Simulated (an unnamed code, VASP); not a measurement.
# WSeS in two plane-wave programs, part 3 of 3

Wanted: the spread between two codes on one cell, functional and k mesh. The cell is taken from a series of runs on this material, whose earlier steps may have relaxed, scaled, displaced or heated it; both programs get it as it stands.

VASP 6.6.1 and the unnamed code.

So far: The starting structure; the unnamed code: zone-centre phonons, PBEsol, pair 1; VASP: zone-centre phonons, PBEsol, pair 1; Differences.

### 5. VASP: zone-centre phonons, PBEsol, pair 2

Level of this step: PBEsol, no spin polarisation; plane waves and PAW (W, S, Se) (VASP).

Second derivatives magnify differences that forces hide, and they need a tight electronic threshold.

Contents of INCAR:

```
SYSTEM = WSeS
PREC = Accurate
ENCUT = 600
EDIFF = 1E-08
NELM = 120
ISMEAR = 0
SIGMA = 0.01
LREAL = .FALSE.
ALGO = Normal
GGA = PS
NBANDS = 15
LASPH = .TRUE.
LORBIT = 11
LWAVE = .FALSE.
LCHARG = .FALSE.
ISIF = 2
IBRION = 8
GGA_COMPAT = .FALSE.
EFERMI = MIDGAP
NELMDL = -8
KPAR = 2
```

Contents of POSCAR:

```
WSeS
1.0
    3.2069962185      0.0000000000      0.0000000000
   -1.6034981092      2.9162072050      0.0000000000
    0.0000000000      0.0000000000     30.4000000000
W S Se
1 1 1
Direct
    0.3351632012      0.6703264024      0.3297445471
    0.6656001176      0.3312002351      0.3792093293
    0.6659033479      0.3318066957      0.2745987552
```

Contents of KPOINTS:

```
Automatic mesh
0
Gamma
12 12 1
0 0 0
```

PAW data sets: W, S and Se (PBE family, release 64).

The run is started by

```bash
> mpirun -np 2 vasp_std
```

Numbers of over 12 decimals in the logs are rounded to 6 here.

Output:

```text
[banner, memory and clock lines left out]
running    2 mpi-ranks, on    1 nodes
[...]
[... a notice as in an earlier step ...]

 LDA part: xc-table for (Slater+PW92), standard interpolation
 POSCAR, INCAR and KPOINTS ok, starting setup
[...]
entering main loop
       N       E                     dE             d eps       ncg     rms          rms(c)
DAV:   1     0.142273041354E+03    0.14227E+03   -0.58981E+03  1290   0.935E+02
DAV:   2    -0.623672220930E+01   -0.14851E+03   -0.13749E+03  2232   0.158E+02
DAV:   3    -0.250450894731E+02   -0.18808E+02   -0.18648E+02  1829   0.724E+01
DAV:   4    -0.254520151039E+02   -0.40693E+00   -0.40490E+00  1705   0.134E+01
[...]
DAV:  30    -0.241853261864E+02   -0.28975E-07    0.56963E-10  1233   0.525E-05    0.392E-05
DAV:  31    -0.241853261974E+02   -0.11034E-07    0.66084E-10  1338   0.302E-05    0.162E-05
DAV:  32    -0.241853261983E+02   -0.92246E-09    0.70531E-10  1324   0.122E-05
   1 F= -.24185326E+02 E0= -.24185326E+02  d E =0.000000E+00
[...]
RMM:   9    -0.712222223470E-01    0.31619E-06    0.16089E-09  2389   0.104E-04    0.264E-05
RMM:  10    -0.712219353726E-01    0.28697E-06   -0.17328E-09  2179   0.387E-05    0.950E-06
RMM:  11    -0.712219427886E-01   -0.74159E-08   -0.57106E-09  2390   0.115E-05    0.304E-06
 first order change of Fermi-energy  -0.65366E-01
 force on displaced ion       3 direction 2 :  -0.000  -8.636  -0.698
 Linear response progress:
  Degree of freedom:   9/  9
       N       E                     dE             d eps       ncg     rms          rms(c)
RMM:   1    -0.130862716476E+00   -0.13086E+00    0.69795E-02  3016   0.157E+00
RMM:   2    -0.129402756267E+00    0.14600E-02   -0.28709E-03  2067   0.355E-01    0.262E-01
RMM:   3    -0.129244353599E+00    0.15840E-03   -0.32372E-04  2196   0.106E-01    0.207E-01
RMM:   4    -0.129293731213E+00   -0.49378E-04   -0.28993E-04  2180   0.759E-02    0.430E-02
[...]
RMM:  16    -0.129296154656E+00   -0.17636E-07   -0.22149E-08  2571   0.632E-05    0.538E-06
RMM:  17    -0.129296197546E+00   -0.42890E-07    0.41570E-08  2493   0.281E-05    0.284E-06
RMM:  18    -0.129296188864E+00    0.86816E-08    0.28096E-08  2215   0.857E-06    0.194E-06
 first order change of Fermi-energy  -0.89138E+00
 force on displaced ion       3 direction 3 :  -0.000  -0.698 -16.584
 Linear response finished
```

From OUTCAR (step 5):

```text
  Total       -0.8301908     -3.6284696     -0.0950873     -0.0000000      0.0011255      0.0000000
  in kB       -4.6784080    -20.4476619     -0.5358492     -0.0000000      0.0063425      0.0000000
  external PRESSURE =      -8.5539730 kB  Pullay stress =       0.0000000 kB

 POSITION                                       TOTAL-FORCE (eV/Angst)
 -----------------------------------------------------------------------------------
      0.00000      1.95481     10.02423         0.000000      0.001961      0.012385
      1.60350      0.96585     11.52796        -0.000000     -0.000660     -0.034163
      1.60350      0.96762      8.34780        -0.000000     -0.001301      0.021778
 -----------------------------------------------------------------------------------
    total drift:                               -0.000000     -0.000094     -0.000256

[... 1 part as in an earlier step ...]

[... 1 further part left out ...]
```

### 6. The unnamed code: zone-centre phonons, PBEsol, pair 2

The same cell, functional and mesh now go to the unnamed code, which takes its cutoff from its data sets.

The cell is taken from a series of runs on this material, whose earlier steps may have relaxed, scaled, displaced or heated it; both programs get it as it stands.

Contents of input.yaml:

```yaml
crystal:
  lattice:
    - [3.2069962185, 0.0, 0.0]
    - [-1.6034981092, 2.916207205, 0.0]
    - [0.0, 0.0, 30.4]
  atoms:
    - { symbol: W, position: [0.3351632012, 0.6703264024, 0.3297445471] }
    - { symbol: S, position: [0.6656001176, 0.3312002351, 0.3792093293] }
    - { symbol: Se, position: [0.6659033478, 0.3318066957, 0.2745987552] }
  periodic: [true, true, false]
kpoints:
  mp_grid: { grid: [12, 12, 1] }
hamiltonian:
  xc: pbesol
  pseudopotentials: { kind: paw, paw: { folder: soft_1 }, xc_functional: pbe }
scf:
  occupations: { method: fixed }
output:
  eigenvalues: true
phonons:
  method: dfpt
```

The run is started by

```bash
> dft run input.yaml --threads 4 --pin off --max-ram 16384MiB --backend cpu --events-out ev --progress --plain --runs-dir out
```

Output:

```text
[...]
Crystal: 3 atoms, lattice volume = 284.309 Å³
Basis set: ecut = 420 eV, 5649 PW (Γ), exchange–correlation on 48×48×432 points (8 copies of the dense FFT grid, shifted against one another)
Bands: 22, of which v1, the nominal top of the filled ones, is band 18 counted from 1 (17 counted from 0)
Symmetry: 2 space group operations
k-points: 43 of 144 (time reversal used)
[...]
k-point 2: bands = [... 14 lower, -7.9181, -7.1232, -6.9611, -5.8440, -3.4026, -2.8311, -2.5448, -1.9124]
  k-point 42: bands = [... 14 lower, -8.9842, -8.6463, -7.2313, -6.2186, -3.3183, -2.3939, -2.2723, -0.7859]
[...]
ASR residual: 1.808e-4 → 0.000e0 eV/Å²; symmetrization residual: 8.572e-6 eV/Å²
  ASR residual per site (eV/Å²): 1.81e-4 4.84e-5 6.09e-5
  Γ frequencies (cm⁻¹): 0.00 0.00 0.00 195.38 201.69 277.76 314.66 326.53 408.92
[...]
[key lines of the parts left out:]
SCF converged after 14 iterations
Free energy (F): -16568.799007 eV
Fermi energy:    -5.414200 eV
```

Wall time 1.7 min (4 threads of Arm Neoverse V1, shared host); peak memory 1.3 GiB.

### 7. Differences

What differs besides the data sets and the points named for the pairs above, as far as they apply: the data sets hold 36 valence electrons in the unnamed code (on its PAW soft_1 files) and 18 in VASP. Total energies have different zeros and are not compared.

Both answers:

| quantity | unnamed code | VASP | difference |
| --- | --- | --- | --- |
| optical mode 1 (cm⁻¹) | 195.4 | 196.1 | -0.36 % |
| optical mode 2 (cm⁻¹) | 201.7 | 202.4 | -0.36 % |
| optical mode 3 (cm⁻¹) | 277.8 | 279.6 | -0.65 % |
| optical mode 4 (cm⁻¹) | 314.7 | 316.1 | -0.47 % |
| optical mode 5 (cm⁻¹) | 326.5 | 328.2 | -0.51 % |
| optical mode 6 (cm⁻¹) | 408.9 | 411.6 | -0.64 % |

Modes are paired by rising frequency, not by their patterns, so a pair may set unlike modes beside each other; they are those without the splitting of longitudinal modes. Where the cell holds vacuum, a pressure given here is an average over it and none of the material.

### 8. What came out

| Quantity | Value |
| --- | --- |
| r.m.s. difference of the optical zone-centre modes, each program's sorted by frequency (zone-centre phonons, PBEsol, pair 1) | 1.6 cm⁻¹ |
| difference in optical mode 6 (zone-centre phonons, PBEsol, pair 1) | -0.6 % |
| r.m.s. difference of the optical zone-centre modes, each program's sorted by frequency (zone-centre phonons, PBEsol, pair 2) | 1.6 cm⁻¹ |
| difference in optical mode 3 (zone-centre phonons, PBEsol, pair 2) | -0.6 % |

What this shows: The r.m.s. difference of the optical zone-centre modes, each program's sorted by frequency is 1.6 cm⁻¹ (zone-centre phonons, PBEsol, pair 1). The data sets hold unlike numbers of valence electrons (36 in the unnamed code and 18 in VASP), so part of the differences may come from the potentials. Among the rows given in per cent, the largest difference of the zone-centre phonons, PBEsol, pair 1 pair is in optical mode 6, -0.6 %. Among the rows given in per cent, the largest difference of the zone-centre phonons, PBEsol, pair 2 pair is in optical mode 3, -0.6 %. How closely two codes agree says nothing of how well the functional describes the real material.

[Lines on the potential files, build, host, timing and source positions are cut from VASP's logs without a mark.]

[Logs are printed without paths, hosts, clocks, repeated set-up lines and the standing remarks that a program may print on its own settings, such as how far it seeks lower states.]

[Hosts, paths, dates, database ids (printed as entryN), source tags and the programs' standing remarks are cut or masked in the printed files.]

[VASP runs that did not converge can be left out without a line of their own.]
